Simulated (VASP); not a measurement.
Here is the system:

```
I
1.0
    2.39500    -3.63500     0.00000
    2.39500     3.63500     0.00000
    0.00000     0.00000     9.79000
I
4
Direct
  0.83858   0.83772   0.87423
  0.65703   0.65633   0.38696
  0.35102   0.34819   0.60781
  0.15338   0.15775   0.13100
```

Computed with PBE GGA, VASP's PBE PAW potentials (set 64) (plane waves; VASP). Numerical set-up: EDIFF = 1E-03, 300 eV cut-off, 6×6×3 Γ-centred mesh, Fermi-Dirac smearing of 0.020 eV, potentials I.

Question: The ions are relaxed. Give the cell that the relaxation ends in.

Answer: 
```
I
1.0
    2.39500    -3.63500     0.00000
    2.39500     3.63500     0.00000
    0.00000     0.00000     9.79000
I
4
Direct
  0.75324   0.75396   0.87535
  0.74560   0.74577   0.37487
  0.40469   0.41647   0.62500
  0.09647   0.08380   0.12478
```
Space group P2_1 (4), at a tolerance of 0.03 Å.

Question: How much energy does the relaxation gain?

Answer: The energy (σ→0) changes by -79.7 meV/atom, in 39 ionic steps.

The structure is a typed I crystal. In the starting cell atoms are displaced from the ideal sites of iodine's molecular crystal. The relaxation doesn't lead back to them: the I2 molecules join into chains with nearly equal bonds, whereas real solid iodine at ambient pressure is made of I2 molecules. The energy gain includes this change of structure. This run relaxes the ions in a fixed cell. The run is one of a series of settings (EDIFF = 1E-03, EDIFFG = -0.03, IBRION = 2, NSW = 50 against the base run), some of them coarse on purpose.
